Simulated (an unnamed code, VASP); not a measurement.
**BHNCl (H-BN-Cl chair monolayer) in two plane-wave programs**

Aim: how closely do two programs agree when they are given the same cell, functional and k mesh?

Program: the unnamed code. Level of theory: plane waves, with VASP 6.6.1 beside it; band structure at PBE with D3(BJ). Results are calculated unless marked as measured.

## (1) The starting structure

The cell holds 4 atoms: 1 Cl, 1 N, 1 B and 1 H. Its edges and angles: a = 2.792 Å, b = 2.792 Å, c = 21.397 Å, α = 90.0°, β = 90.0°, γ = 120.0°. Vacuum lies along c.

## (2) the unnamed code: band structure, PBE with D3(BJ)

The unnamed code runs on its default PAW (the set named soft_2) files.

The same path points are solved in both programs, so levels can be compared one by one.

input.yaml

```yaml
crystal:
  lattice:
    - [2.7922996465, 0.0, 0.0]
    - [-1.3961498232, 2.4182024289, 0.0]
    - [0.0, 0.0, 21.3966666667]
  atoms:
    - { symbol: Cl, position: [0.6666666667, 0.3333333333, 0.4188222599] }
    - { symbol: "N", position: [0.6666666667, 0.3333333333, 0.5026021657] }
    - { symbol: B, position: [0.3333333333, 0.6666666667, 0.5247317536] }
    - { symbol: H, position: [0.3333333333, 0.6666666667, 0.5809508469] }
hamiltonian:
  xc: pbe
  pseudopotentials: { kind: paw }
  dispersion: d3bj
kpoints:
  mp_grid: { grid: [12, 12, 1] }
  band_path:
    path:
      - [0.0, 0.0, 0.0]
      - [0.03846, 0.0, 0.0]
      - [0.07692, 0.0, 0.0]
      - [0.15385, 0.0, 0.0]
      - [0.19231, 0.0, 0.0]
      - [0.26923, 0.0, 0.0]
      - [0.30769, 0.0, 0.0]
      - [0.34615, 0.0, 0.0]
      - [0.42308, 0.0, 0.0]
      - [0.46154, 0.0, 0.0]
      - [0.5, 0.0, 0.0]
      - [0.48718, 0.02564, 0.0]
      - [0.47436, 0.05128, 0.0]
      - [0.44872, 0.10256, 0.0]
      - [0.4359, 0.12821, 0.0]
      - [0.41026, 0.17949, 0.0]
      - [0.39744, 0.20513, 0.0]
      - [0.37179, 0.25641, 0.0]
      - [0.35897, 0.28205, 0.0]
      - [0.34615, 0.30769, 0.0]
      - [0.33333, 0.33333, 0.0]
      - [0.30769, 0.30769, 0.0]
      - [0.25641, 0.25641, 0.0]
      - [0.23077, 0.23077, 0.0]
      - [0.20513, 0.20513, 0.0]
      - [0.15385, 0.15385, 0.0]
      - [0.12821, 0.12821, 0.0]
      - [0.07692, 0.07692, 0.0]
      - [0.05128, 0.05128, 0.0]
      - [0.0, 0.0, 0.0]
    npoints: 1
scf:
  occupations: { method: fermi_dirac, width: 0.05 }
  n_extra_bands: 8
efield:
  axis: 3
  dipole_correction: true
  ramp_width: 0.04
output:
  forces: true
  eigenvalues: true
```

On the command line:

```console
> dft run input.yaml --threads 2 --pin off --max-ram 4608MiB --backend cpu --events-out ev --progress --plain --runs-dir out
```

Numbers of over 12 decimals in the logs are rounded to 6 here.

The log of the run:

```text
scf.n_extra_bands = 8 over 8 filled bands (N_el = 16.0): the run solves 16 bands
Engine: dft, aarch64-unknown-linux-gnu
Pseudopotentials: kind: paw
Pseudopotential: Cl, paw, valence charge 7, recommended cutoff 420 eV (normal), Cl.paw
Pseudopotential: N, paw, valence charge 5, recommended cutoff 420 eV (normal), N.paw
Pseudopotential: B, paw, valence charge 3, recommended cutoff 420 eV (normal), B.paw
Pseudopotential: H, paw, valence charge 1, recommended cutoff 420 eV (normal), H.paw
Functional definition: PBE
  parameter kappa = 0.804
  parameter beta = 0.066725
  exchange = pbe_x(kappa = kappa, mu = beta*pi^2/3)
  correlation = pbe_c(beta = beta)
Crystal: 4 atoms, lattice volume = 144.478 Å³
Basis set: ecut = 420 eV, 2879 PW (Γ), exchange–correlation on 40×40×288 points (8 copies of the dense FFT grid, shifted against one another)
Bands: 16, of which v1, the nominal top of the filled ones, is band 8 counted from 1 (7 counted from 0)
Symmetry: 6 space group operations
Space group: P3m1 (ITA 156), of the structure as read, at distance tolerance 5.2e-5 Å
k-points: 19 of 144 (time reversal used)
Non-local potential: Cl, projectors of the file, l = 0: 2, l = 1: 2, l = 2: 2
Non-local potential: N, projectors of the file, l = 0: 2, l = 1: 2, l = 2: 1
Non-local potential: B, projectors of the file, l = 0: 2, l = 1: 2, l = 2: 1
Non-local potential: H, projectors of the file, l = 0: 2, l = 1: 1
PAW form: soft (Blöchl's): semilocal exchange-correlation on the pseudo side does not see the compensation charge
PAW one-centre angular grid: Cl, 110 points (default); XC on 64 Gauss nodes
PAW one-centre angular grid: N, 110 points (default); XC on 64 Gauss nodes
PAW one-centre angular grid: B, 110 points (default); XC on 64 Gauss nodes
PAW one-centre angular grid: H, 110 points (default); XC on 64 Gauss nodes
Initial density: superposition of atomic densities (neutral atoms: chi_scale 0, normalization atom), corrected by the library's trained network
Initial wavefunctions: pseudopotential atomic-orbital guess
Functional: x = pbe(κ = 0.804, μ = 0.219515), c = pbe(β = 0.066725)
SCF iter   1: F=—  HF=-1635.179639 eV  |F-HF|=—  |Δ(HF+E_count)|=         —  Δρ=5.63e-3  dr2=1.91e-1  ethr=1.77e-3  p=0.035 e·Å  D=4.35e-2 V/Å  ΔV_dip=-0.93 eV  dr2_dipole=4.17e-2  V_vac-E_F(+/−)=3.55/4.48 eV  ⟨swp⟩=6.9  Hψ=2089  notcnv=0  defer=9
efield: sawtooth ramp at fractional position 0.9799 (placed from the atoms, in the widest stretch of the axis that holds none; the zero of the levels goes with the place), width 0.0400; the density the first Hamiltonian is built on has a dipole p = 0.035 e·Å; the dipole correction subtracts the counter field D = 4.35e-2 V/Å, which shifts the + side's vacuum level by -0.93 eV against the − side's; the planar-averaged density in the ramp window peaks in size at 3.3e-5 e/Å³
preconditioner: auto → none  [insulator: Δε(μ)=0.585 eV  Ē_g=15.026 eV  σ=0.050 eV  W_gap=0.99  n_scr=12 (ndim 8)  ℏωp=12.4 eV  f_vac=0.685  D(μ)=0.00/eV (n_scr^D=0)  ε∞_Penn≈1.7]
SCF iter   2: F=—  HF=-1635.261645 eV  |F-HF|=—  |Δ(HF+E_count)|=   8.20e-2  Δρ=1.04e-2  dr2=7.82e-1  ethr=1.19e-3  p=-0.094 e·Å  D=-1.18e-1 V/Å  ΔV_dip=2.53 eV  dr2_dipole=1.62e-1  V_vac-E_F(+/−)=5.16/2.64 eV  ⟨swp⟩=3.7  Hψ=741  notcnv=0  defer=43  recentre
SCF iter   3: F=—  HF=-1635.139749 eV  |F-HF|=—  |Δ(HF+E_count)|=   1.22e-1  Δρ=2.82e-3  dr2=3.88e-2  ethr=1.19e-3  p=0.002 e·Å  D=2.73e-3 V/Å  ΔV_dip=-0.06 eV  dr2_dipole=8.33e-3  V_vac-E_F(+/−)=3.71/3.77 eV  ⟨swp⟩=2.6  Hψ=673  notcnv=0  defer=33
SCF iter   4: F=—  HF=-1635.130206 eV  |F-HF|=—  |Δ(HF+E_count)|=   9.54e-3  Δρ=8.02e-4  dr2=1.06e-3  ethr=2.43e-4  p=-0.026 e·Å  D=-3.23e-2 V/Å  ΔV_dip=0.69 eV  dr2_dipole=1.07e-6  V_vac-E_F(+/−)=3.83/3.14 eV  ⟨swp⟩=2.8  Hψ=590  notcnv=0  defer=40
SCF iter   5: F=—  HF=-1635.130312 eV  |F-HF|=—  |Δ(HF+E_count)|=   1.06e-4  Δρ=3.75e-4  dr2=3.54e-4  ethr=6.61e-6  p=-0.028 e·Å  D=-3.55e-2 V/Å  ΔV_dip=0.76 eV  dr2_dipole=4.98e-6  V_vac-E_F(+/−)=3.85/3.09 eV  ⟨swp⟩=2.2  Hψ=478  notcnv=0  defer=40
SCF iter   6: F=—  HF=-1635.130242 eV  |F-HF|=—  |Δ(HF+E_count)|=   6.97e-5  Δρ=1.65e-4  dr2=2.82e-5  ethr=2.21e-6  p=-0.028 e·Å  D=-3.47e-2 V/Å  ΔV_dip=0.74 eV  dr2_dipole=1.46e-8  V_vac-E_F(+/−)=3.82/3.07 eV  ⟨swp⟩=2.4  Hψ=364  notcnv=0  defer=40
SCF iter   7: F=—  HF=-1635.130293 eV  |F-HF|=—  |Δ(HF+E_count)|=   5.08e-5  Δρ=6.38e-5  dr2=9.24e-6  ethr=1.76e-7  p=-0.028 e·Å  D=-3.47e-2 V/Å  ΔV_dip=0.74 eV  dr2_dipole=9.22e-9  V_vac-E_F(+/−)=3.81/3.07 eV  ⟨swp⟩=2.0  Hψ=470  notcnv=0  defer=40
SCF iter   8: F=—  HF=-1635.130291 eV  |F-HF|=—  |Δ(HF+E_count)|=   2.34e-6  Δρ=1.87e-5  dr2=5.60e-7  ethr=5.78e-8  p=-0.028 e·Å  D=-3.47e-2 V/Å  ΔV_dip=0.74 eV  dr2_dipole=2.14e-9  V_vac-E_F(+/−)=3.81/3.07 eV  ⟨swp⟩=2.2  Hψ=369  notcnv=0  defer=40
SCF iter   9: F=-1635.130291 eV  HF=-1635.130291 eV  |F-HF|=2.40e-8  |Δ(HF+E_count)|=   9.87e-8  Δρ=3.33e-6  dr2=3.17e-8  ethr=6.25e-10  p=-0.028 e·Å  D=-3.47e-2 V/Å  ΔV_dip=0.74 eV  dr2_dipole=6.21e-10  V_vac-E_F(+/−)=3.81/3.07 eV  ⟨swp⟩=15.1  Hψ=2082  notcnv=0
SCF 1 converged in 9 iterations: F = -1635.130291 eV  dr2 = 3.17e-8
  greatest PAW one-centre occupation: 0.917 electrons in one spin orbital (limit 2), on the Cl atom at site 0 (counted from 0), in its partial waves of l = 0
NSCF: frozen V_eff on 30 k-points
efield: sawtooth ramp at fractional position 0.9799 (kept from the solve that this one continues, or follows in the run), width 0.0400; the density the first Hamiltonian is built on has a dipole p = -0.028 e·Å; the dipole correction subtracts the counter field D = -3.47e-2 V/Å, which shifts the + side's vacuum level by +0.74 eV against the − side's; the planar-averaged density in the ramp window peaks in size at 3.1e-7 e/Å³
SCF converged after 9 iterations
Free energy (F): -1635.130291 eV
Harris-Foulkes:  -1635.130291 eV  (|F-HF|=2.40e-8)
Internal energy: -1635.130092 eV  (E = F + TS)
E sigma→0 (E₀):  -1635.130191 eV
Entropy (-TS):   -0.000198 eV (-0.050 meV/atom)
Fermi energy:    -0.476110 eV
Dipole field:    D = -0.034687 V/Å  (p = -0.027695 e·Å, saw-weighted, corrected)
Work function:   Φ+ = 3.8090 eV   Φ− = 3.0668 eV
Levels:          The Fermi level and band energies are counted from a zero that moves with the ramp; work functions are not
--- Per-component energies (eV) ---
  E_band       = -152.124331
  E_kinetic    = 353.881125
  E_local      = -8304.439440  (includes V_loc(G=0)·N_el)
  E_nonlocal   = 86.929452
  E_hartree    = 3988.729589
  E_xc         = -207.556027
  E_vxc        = -247.192654  (∫ρ·V_xc dr)
  E_paw        = -864.965446  (= ΣΔE_a)
  E_vpaw       = -18.472881  (= ΣTr[D̂ρ^β])
  E_aug_tail   = -0.001149  (compensation charges beyond the density's cutoff)
  E_efield     = 0.000480  (sawtooth field / dipole correction)
  E_vefield    = -0.294632  (∫n·V_field dr)
  E_ewald      = 3312.756428
  E_disp       = -0.465104  (pairwise vdW)
  E_smearing   = -0.000198  (= −TS)
  E_closure    = 0.000000  (closes the sum)
  Σ components = -1635.130291   (vs F -1635.130291, Δ=0.00e0)
--- Forces (eV/Å), atoms counted from 1 ---
  atom   1  Cl    -0.00000000    -0.00000000    -0.11366624
  atom   2  N     -0.00000000    -0.00000000     0.11430338
  atom   3  B     -0.00000000     0.00000000     0.03102956
  atom   4  H     -0.00000000    -0.00000000    -0.03173214
  max |Σ_I F_I| component: 6.54e-5 eV/Å
--- Band table (eV; the first three rows and the last of 19) ---
  k-point 0: bands = [... 4 lower, -5.3963, -5.3963, -0.7078, -0.7078, -0.2692, 2.5643, 2.5680, 2.8771, ... 4 higher]
  k-point 1: bands = [... 4 lower, -5.7873, -5.5535, -1.3153, -0.8397, -0.1397, 2.7363, 2.9557, 3.0697, ... 4 higher]
  k-point 2: bands = [... 4 lower, -5.9483, -5.7721, -2.6024, -1.1765, 0.0550, 3.2268, 3.3410, 3.6219, ... 4 higher]
  k-point 18: bands = [... 4 lower, -7.8267, -6.5534, -5.8233, -4.5733, 0.9982, 4.7041, 6.7704, 7.7224, ... 4 higher]
```

It took 4.1 s on 2 threads of Arm Neoverse V2, shared host; peak memory 0.32 GiB.

The column dr2 measures how far the density is from self-consistency, as an energy; F and HF (Harris–Foulkes) agree once it is small.

## (3) VASP: band structure, PBE with D3(BJ)

The same cell, functional, mesh and smearing now go to VASP, with its own data sets and cutoff.

Lines of VASP's logs that name or quote its potential files are left out.

INCAR

```
SYSTEM = BHNCl
PREC = Normal
ENCUT = 520
EDIFF = 1E-06
NELM = 120
ISMEAR = -1
SIGMA = 0.05
LREAL = .FALSE.
ALGO = Fast
GGA = PE
IVDW = 12
NBANDS = 22
LORBIT = 11
LWAVE = .FALSE.
LCHARG = .TRUE.
IDIPOL = 3
LDIPOL = .TRUE.
DIPOL = 0.5 0.5 0.507
LVHAR = .TRUE.
LVACPOTAV = .TRUE.
LELF = .TRUE.
NEDOS = 1500
```

POSCAR

```
BHNCl
1.0
    2.7922996465      0.0000000000      0.0000000000
   -1.3961498232      2.4182024289      0.0000000000
    0.0000000000      0.0000000000     21.3966666667
Cl N B H
1 1 1 1
Direct
    0.6666666667      0.3333333333      0.4188222599
    0.6666666667      0.3333333333      0.5026021657
    0.3333333333      0.6666666667      0.5247317536
    0.3333333333      0.6666666667      0.5809508469
```

KPOINTS

```
Automatic mesh
0
Gamma
12 12 1
0 0 0
```

KPOINTS_OPT

```
Line mode
14
Line-mode
Reciprocal
  0.00000000   0.00000000   0.00000000 GAMMA
  0.50000000   0.00000000   0.00000000 M

  0.50000000   0.00000000   0.00000000 M
  0.33333333   0.33333333   0.00000000 K

  0.33333333   0.33333333   0.00000000 K
  0.00000000   0.00000000   0.00000000 GAMMA
```

The projector-augmented-wave data sets are Cl, N, B and H (PBE family, release 64).

On the command line:

```console
> mpirun -np 2 vasp_std
```

The log of the run:

```text
[banner, memory and clock lines left out]
running    2 mpi-ranks, on    1 nodes
 distrk:  each k-point on    2 cores,    1 groups
 distr:  one band on    1 cores,    2 groups

 POSCAR found type information on POSCAR ClN B H
 POSCAR found :  4 types and       4 ions
 LDA part: xc-table for (Slater+PW92), standard interpolation
 POSCAR, INCAR and KPOINTS ok, starting setup
 FFT: planning ... GRIDC
 FFT: planning ... GRID_SOFT
 FFT: planning ... GRID
 WAVECAR not read
 entering main loop
       N       E                     dE             d eps       ncg     rms          rms(c)
DAV:   1     0.109871704847E+03    0.10987E+03   -0.55749E+03   836   0.555E+02
DAV:   2    -0.734011215433E+01   -0.11721E+03   -0.10353E+03  1200   0.133E+02
DAV:   3    -0.206224914152E+02   -0.13282E+02   -0.12987E+02  1092   0.493E+01
DAV:   4    -0.208284813528E+02   -0.20599E+00   -0.20568E+00  1026   0.775E+00
DAV:   5    -0.208326527547E+02   -0.41714E-02   -0.41712E-02  1158   0.101E+00    0.139E+01
RMM:   6    -0.199603840671E+02    0.87227E+00   -0.55034E-01  1037   0.320E+00    0.722E+00
RMM:   7    -0.197196744578E+02    0.24071E+00   -0.40412E-01  1088   0.273E+00    0.238E+00
RMM:   8    -0.197071288843E+02    0.12546E-01   -0.63698E-02  1146   0.128E+00    0.696E-01
RMM:   9    -0.197000505205E+02    0.70784E-02   -0.13431E-02  1062   0.555E-01    0.167E-01
RMM:  10    -0.196994816824E+02    0.56884E-03   -0.16282E-03  1174   0.207E-01    0.795E-02
RMM:  11    -0.196988727254E+02    0.60896E-03   -0.32515E-04  1078   0.905E-02    0.494E-02
RMM:  12    -0.196989966112E+02   -0.12389E-03   -0.16411E-04  1146   0.583E-02    0.330E-02
RMM:  13    -0.196994625699E+02   -0.46596E-03   -0.19855E-04  1226   0.590E-02    0.267E-02
RMM:  14    -0.196997126068E+02   -0.25004E-03   -0.34359E-05  1207   0.264E-02    0.113E-02
RMM:  16    -0.197000400366E+02   -0.31897E-04   -0.33951E-06  1182   0.849E-03    0.459E-03
RMM:  17    -0.197001625578E+02   -0.12252E-03   -0.40248E-06  1214   0.703E-03    0.213E-03
RMM:  18    -0.197001738834E+02   -0.11326E-04   -0.52881E-07  1108   0.273E-03    0.929E-04
RMM:  19    -0.197001842980E+02   -0.10415E-04   -0.31644E-07  1115   0.202E-03    0.451E-04
RMM:  20    -0.197001850692E+02   -0.77120E-06   -0.32346E-08   995   0.830E-04
|                                                                             |
|           W    W    AA    RRRRR   N    N  II  N    N   GGGG   !!!           |
|           W    W   A  A   R    R  NN   N  II  NN   N  G    G  !!!           |
|           W    W  A    A  R    R  N N  N  II  N N  N  G       !!!           |
|           W WW W  AAAAAA  RRRRR   N  N N  II  N  N N  G  GGG   !            |
|           WW  WW  A    A  R   R   N   NN  II  N   NN  G    G                |
|           W    W  A    A  R    R  N    N  II  N    N   GGGG   !!!           |
|                                                                             |
|     Did not find any points to average over, which means that no vacuum     |
|     field-free region was found. Please increase the size of  your cell     |
|     in the dimension of the dipole correction to obtain accurate            |
|     workfunction values.                                                    |
|                                                                             |

   1 F= -.20165265E+02 E0= -.20165177E+02  d E =-.176572E-03
 Start KPOINTS_OPT (optional k-point list driver)
k-point batch [1-19\42]
       N       E                     dE             ncg
DAV:   1    -0.787517792159E+03   -0.84036E+04      836
DAV:   2    -0.274884344369E+04   -0.19613E+04     1242
DAV:   3    -0.298877227051E+04   -0.23993E+03     1052
DAV:   4    -0.299227734296E+04   -0.35051E+01     1056
DAV:   5    -0.299234943782E+04   -0.72095E-01     1116
DAV:   6    -0.299235205645E+04   -0.26186E-02     1118
DAV:   7    -0.299235214755E+04   -0.91099E-04     1132
DAV:   8    -0.299235215105E+04   -0.34986E-05      996
DAV:   9    -0.299235215116E+04   -0.11789E-06      760
[...]
k-point batch [39-42\42]
       N       E                     dE             ncg
DAV:   1     0.843920384621E+04   -0.29842E+03      176
DAV:   2     0.811391272781E+04   -0.32529E+03      200
DAV:   3     0.805299346269E+04   -0.60919E+02      232
DAV:   4     0.805184093464E+04   -0.11525E+01      218
DAV:   5     0.805181249740E+04   -0.28437E-01      244
DAV:   6     0.805181151243E+04   -0.98498E-03      212
DAV:   7     0.805181145935E+04   -0.53078E-04      240
DAV:   8     0.805181145732E+04   -0.20297E-05      178
DAV:   9     0.805181145720E+04   -0.12031E-06      156
```

(Continued in part 2 of 2.)

[Lines on the potential files, build, host, timing and source positions are cut from VASP's logs without a mark.]

[Logs are printed without paths, hosts, clocks, repeated set-up lines and the standing remarks that a program may print on its own settings, such as how far it seeks lower states.]

[Hosts, paths, dates, database ids (printed as entryN), source tags and the programs' standing remarks are cut or masked in the printed files.]
